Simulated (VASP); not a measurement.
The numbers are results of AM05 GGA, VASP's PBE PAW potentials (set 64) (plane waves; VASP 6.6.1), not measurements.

The input files of a VASP run:

**INCAR**
```
ALGO = Normal
EDIFF = 1E-7
ENCUT = 520
GGA = AM
ICHARG = 11
ISMEAR = 0
LASPH = T
LCHARG = F
LMAXMIX = 6
LORBIT = 11
LREAL = F
LWAVE = F
NELM = 100
PREC = Accurate
SIGMA = 0.05
SYSTEM = TaC
```

### POSCAR
```
TaC
1
    0.0000000000     2.2176953758     2.2176953758
    2.2176953758     0.0000000000     2.2176953758
    2.2176953758     2.2176953758    -0.0000000000
Ta C
1 1
Direct
  0.0000000000   0.0000000000   0.0000000000
  0.5000000000   0.5000000000   0.5000000000
```

File KPOINTS:
```
k-points along high-symmetry lines
15
Line-mode
Reciprocal
  0.000000   0.000000   0.000000 ! GAMMA
  0.500000   0.000000   0.500000 ! X

  0.500000   0.000000   0.500000 ! X
  0.625000   0.250000   0.625000 ! U

  0.375000   0.375000   0.750000 ! K
  0.000000   0.000000   0.000000 ! GAMMA

  0.000000   0.000000   0.000000 ! GAMMA
  0.500000   0.500000   0.500000 ! L

  0.500000   0.500000   0.500000 ! L
  0.500000   0.250000   0.750000 ! W

  0.500000   0.250000   0.750000 ! W
  0.500000   0.000000   0.500000 ! X
```

POTCAR, in this order: Ta_pv C (PBE.64 set). Program: vasp_std. Read from the step before: CHGCAR.

Output of the run:

OSZICAR:
```
       N       E                     dE             d eps       ncg     rms          rms(c)
DAV:   1     0.799173856610E+02    0.79917E+02   -0.84024E+03  1980   0.134E+03
DAV:   2    -0.171146032863E+02   -0.97032E+02   -0.93441E+02  2253   0.316E+02
DAV:   3    -0.200317036255E+02   -0.29171E+01   -0.27731E+01  2543   0.471E+01
DAV:   4    -0.201157867038E+02   -0.84083E-01   -0.72233E-01  2424   0.555E+00
DAV:   5    -0.201185114553E+02   -0.27248E-02   -0.27029E-02  2539   0.581E-01
DAV:   6    -0.201185347677E+02   -0.23312E-04   -0.23310E-04  2422   0.722E-02
DAV:   7    -0.201185354410E+02   -0.67333E-06   -0.67394E-06  2550   0.991E-03
DAV:   8    -0.201185354569E+02   -0.15827E-07   -0.16173E-07  1842   0.156E-03
   1 F= -.20118535E+02 E0= -.20117901E+02  d E =-.126823E-02
```

**OUTCAR**
```
 val. band max:        7.6859492702   @ k =   0.0357   0.0357   0.0357

 cond. band min:       7.7395620036   @ k =   0.6250   0.2500   0.6250



 k-point     1 :       0.0000    0.0000    0.0000
  band No.  band energies     occupation
      1     -26.6151      2.00000
      2     -26.6151      2.00000
      3     -26.6151      2.00000
      4      -6.5042      2.00000
      5       6.9843      2.00000
      6       6.9843      2.00000
      7       6.9843      2.00000
      8       7.9279      0.00000
      9       7.9279      0.00000
     10       7.9279      0.00000
     11       9.0200      0.00000

 k-point     2 :       0.0357    0.0000    0.0357
  band No.  band energies     occupation
      1     -26.6246      2.00000
      2     -26.6185      2.00000
      3     -26.6185      2.00000
      4      -6.4545      2.00000
      5       6.8264      2.00000
      6       6.8264      2.00000
      7       6.9205      2.00000
      8       7.1997      2.00000
      9       8.1532      0.00000
     10       8.1532      0.00000
     11       9.0410      0.00000

 k-point     3 :       0.0714    0.0000    0.0714
  band No.  band energies     occupation
      1     -26.6525      2.00000
      2     -26.6283      2.00000
      3     -26.6283      2.00000
      4      -6.3083      2.00000
      5       6.1468      2.00000
      6       6.5499      2.00000
      7       6.5499      2.00000
      8       6.7387      2.00000
      9       8.6289      0.00000
     10       8.6289      0.00000
     11       9.1034      0.00000

 k-point     4 :       0.1071    0.0000    0.1071
  band No.  band energies     occupation
      1     -26.6968      2.00000
      2     -26.6442      2.00000
      3     -26.6442      2.00000
      4      -6.0745      2.00000
      5       5.1303      2.00000
      6       6.2993      2.00000
      7       6.2993      2.00000
      8       6.4641      2.00000
      9       9.2013      0.00000
     10       9.2013      0.00000
...
```

The density is held fixed in this step, so its total energy and stress have no physical meaning. Unless said otherwise, spin-orbit coupling is left out, though it shifts the bands of the heavy elements here.

The compound is TaC in the rock salt structure. It was relaxed first. The electron count is odd and the run is not spin-polarised, which forces a metal.
